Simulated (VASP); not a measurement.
# Li (Im-3m) in VASP: further runs, part 2 of 2

VASP 6.6.1. Earlier steps stand in the parts before.

### 4 Single point, BLYP

This run uses another cell than the first one, of 20.84 Å³/atom, 1.040 times its volume.

Contents of INCAR:

```
  PREC = Accurate
  ENCUT = 520
  EDIFF = 1E-7
  ISMEAR = -1
  SIGMA = 0.1
  LREAL = False
  LASPH = True
  NELM = 100
  ALGO = Normal
  ISIF = 2
  LWAVE = False
  LCHARG = False
  GGA = B5
  ALDAX = 1.0
  AGGAX = 1.0
  AGGAC = 1.0
  ALDAC = 0.0
  NBANDS = 8
```

Contents of KPOINTS:

```
regular mesh
0
Gamma
  21 21 21
```

Contents of POSCAR:

```
Li
1.0
   -1.7335888781      1.7335888781      1.7335888781
    1.7335888781     -1.7335888781      1.7335888781
    1.7335888781      1.7335888781     -1.7335888781
Li
1
Direct
    0.0000000000      0.0000000000      0.0000000000
```

Potentials or basis: VASP PAW PBE potentials, release 64 (Li_sv).

Command:

```sh
$ cat potpaw_PBE.64/Li_sv/POTCAR > POTCAR
$ mpirun -np 1 vasp_std > vasp.out
```

OUTCAR:

```text
PREC = Accurate
   ENCUT = 520
   EDIFF = 1E-7
   ISMEAR = -1
   LREAL = False
   LASPH = True
   NELM = 100
   ISIF = 2
   GGA = B5

 ion  position               nearest neighbor table
   1  0.000  0.000  0.000-

  LATTYP: Found a body centered cubic cell.
 ALAT       =     3.4671777562

  Lattice vectors:

 A1 = (  -1.7335888781,   1.7335888781,   1.7335888781)
 A2 = (   1.7335888781,  -1.7335888781,   1.7335888781)
 A3 = (   1.7335888781,   1.7335888781,  -1.7335888781)

Analysis of symmetry for initial positions (statically):
=====================================================================
 Subroutine PRICEL returns:
 Original cell was already a primitive cell.

 Routine SETGRP: Setting up the symmetry group for a
 body centered cubic supercell.

 Subroutine GETGRP returns: Found 48 space group operations
 (whereof 48 operations were pure point group operations)
 out of a pool of 48 trial point group operations.

The static configuration has the point symmetry O_h .
[... 152 lines left out ...]
  ext. energy  EPLUGINS =         0.00000000
  ---------------------------------------------------
  free energy    TOTEN  =        -1.57480976 eV

  energy without entropy =       -1.55843906  energy(sigma->0) =       -1.56662441

 E-fermi :   0.9755     XC(G=0):  -6.5805

 val. band max:        0.9541810197   @ k =   0.2381   0.1905   0.0952
 cond. band min:       0.9951203814   @ k =   0.4286   0.0476   0.0000
 fundamental gap:      0.0409393617
 Fermi energy:         0.9755109873

 k-point     1 :       0.0000    0.0000    0.0000
  band No.  band energies     occupation
      1     -46.3109      2.00000
      2      -2.5313      2.00000
      3      14.9707      0.00000
      4      14.9708      0.00000
      5      14.9708      0.00000
      6      20.0650      0.00000
      7      20.0650      0.00000
      8      20.0650      0.00000
[... 243 lines left out ...]
 k-point    24 :       0.1905    0.0952   -0.0000
  band No.  band energies     occupation
      1     -46.3025      2.00000
      2      -1.3486      2.00000
      3       9.8413      0.00000
      4      11.5816      0.00000
      5      12.9516      0.00000
      6      17.1981      0.00000
      7      17.3764      0.00000
      8      20.2777      0.00000

 [... further k-points ...]
[... 5 lines left out ...]
  --------------------------------------------------------------------------------------
  -------------------------------------------------------------------------------------
  Total       -0.0754436     -0.0754436     -0.0754436      0.0000000      0.0000000     -0.0000000
  in kB       -5.8000912     -5.8000912     -5.8000912      0.0000000      0.0000000     -0.0000000
  external PRESSURE =      -5.8000912 kB  Pullay stress =       0.0000000 kB

 VOLUME and BASIS-vectors are now :
 -----------------------------------------------------------------------------
  energy-cutoff  :      520.00
  volume of cell :       20.84
      direct lattice vectors                 reciprocal lattice vectors
    -1.733588878  1.733588878  1.733588878     0.000000000  0.288419017  0.288419017
     1.733588878 -1.733588878  1.733588878     0.288419017  0.000000000  0.288419017
     1.733588878  1.733588878 -1.733588878     0.288419017  0.288419017  0.000000000

 POSITION                                       TOTAL-FORCE (eV/Angst)
 -----------------------------------------------------------------------------------
      0.00000      0.00000      0.00000         0.000000     -0.000000      0.000000
 -----------------------------------------------------------------------------------
    total drift:                               -0.000000     -0.000000      0.000000

  FREE ENERGIE OF THE ION-ELECTRON SYSTEM (eV)
  ---------------------------------------------------
  free  energy   TOTEN  =        -1.5748097566 eV

  energy  without entropy=       -1.5584390630  energy(sigma->0) =       -1.56662441
```

OSZICAR:

```text
N       E                     dE             d eps       ncg     rms          rms(c)
DAV:   1     0.221206195198E+00    0.22121E+00   -0.71719E+02  4592   0.262E+02
DAV:   2    -0.155275880600E+01   -0.17740E+01   -0.17194E+01  6776   0.343E+01
DAV:   3    -0.157263308797E+01   -0.19874E-01   -0.19852E-01  5136   0.294E+00
DAV:   4    -0.157288738527E+01   -0.25430E-03   -0.25426E-03  6880   0.285E-01
DAV:   5    -0.157288822643E+01   -0.84116E-06   -0.84107E-06  5320   0.123E-02    0.143E-01
DAV:   6    -0.157377072193E+01   -0.88250E-03   -0.49825E-04  5296   0.123E-01    0.872E-02
DAV:   7    -0.157477218996E+01   -0.10015E-02   -0.16462E-03  5000   0.222E-01    0.199E-02
DAV:   8    -0.157481060113E+01   -0.38411E-04   -0.11643E-04  6296   0.669E-02    0.215E-03
DAV:   9    -0.157481007374E+01    0.52740E-06   -0.87393E-07  5592   0.769E-03    0.123E-03
DAV:  10    -0.157480970285E+01    0.37089E-06   -0.19475E-06  6080   0.698E-03    0.112E-04
DAV:  11    -0.157480975662E+01   -0.53774E-07   -0.18221E-08  5352   0.652E-04
   1 F= -.15748098E+01 E0= -.15666244E+01  d E =-.163707E-01
```

Run time: 24 s. Hardware: 1 thread of AMD EPYC 9R14 (Zen 4), shared host; peak memory 0.12 GiB.

What came out:

- Free energy: -1.5748 eV
- Band gap on the k mesh: none (metal or under the smearing width)

Levels at points of the mesh, in eV from the Fermi level:
```tsv
k point	band 1	band 2	band 3	band 4	band 5	band 6
(0.00, 0.00, 0.00)	-47.29	-3.51	14.00	14.00	14.00	19.09
```

Caveat: the cutoff is under 1.25 times the usual one of these potentials, so pressure, stress and relaxed cells hold a basis-set (Pulay) error; the PAW data sets were made with another functional, which shifts forces and pressure a little.

### 5 Single point, BLYP

This run uses another cell than the first one, of 21.64 Å³/atom, 1.080 times its volume.

Contents of INCAR:

```
SYSTEM = Li
AGGAC = 1.0
AGGAX = 1.0
ALDAC = 0.0
ALDAX = 1.0
ALGO = Normal
EDIFF = 1E-6
ENCUT = 520
GGA = B5
ISIF = 2
ISMEAR = -1
LASPH = .TRUE.
LCHARG = .TRUE.
LELF = .TRUE.
LREAL = .FALSE.
LVHAR = .TRUE.
LWAVE = .FALSE.
NBANDS = 8
NELM = 80
PREC = Accurate
SIGMA = 0.1
```

Contents of KPOINTS:

```
k-points
0
G
  21 21 21
  0 0 0
```

Contents of POSCAR:

```
Li
1.0
   -1.7555353709      1.7555353709      1.7555353709
    1.7555353709     -1.7555353709      1.7555353709
    1.7555353709      1.7555353709     -1.7555353709
Li
1
Direct
    0.0000000000      0.0000000000      0.0000000000
```

Command:

```sh
$ cat potpaw_PBE.64/Li_sv/POTCAR > POTCAR
$ mpirun -np 1 vasp_std > vasp.out
```

It took 21 s on 1 thread of AMD EPYC 9R14 (Zen 4), shared host; peak memory 0.12 GiB.

The run converged. Its results:

```yaml
Free_energy: -1.5714 eV
Band_gap_on_the_k_mesh: none (metal or under the smearing width)
```

Levels at points of the mesh, in eV from the Fermi level:
```tsv
k point	band 1	band 2	band 3	band 4	band 5
(0.00, 0.00, 0.00)	-47.35	-3.46	13.61	13.61	13.61
```

Caveat: the cutoff is under 1.25 times the usual one of these potentials, so pressure, stress and relaxed cells hold a basis-set (Pulay) error; the PAW data sets were made with another functional, which shifts forces and pressure a little.

### 6 Summary

| cell | gap on the mesh (eV) |
| --- | --- |
| Im-3m, 20.04 Å³/atom | none |
| Im-3m, 20.84 Å³/atom | none |
| Im-3m, 21.64 Å³/atom | none |

Alike in all rows: task single point; level BLYP; potentials or basis VASP PAW PBE potentials, release 64 (Li_sv); no spin polarisation; k mesh 21 × 21 × 21; cutoff (eV) 520; smearing fermi-dirac 0.1 eV.

Every run on the cell as given and a fine mesh finds a metal.

Caveats: the cutoff is under 1.25 times the usual one of these potentials, so pressure, stress and relaxed cells hold a basis-set (Pulay) error; the PAW data sets were made with another functional, which shifts forces and pressure a little.

Total energies depend on the potentials used, so only differences within one code and one set of settings carry meaning.
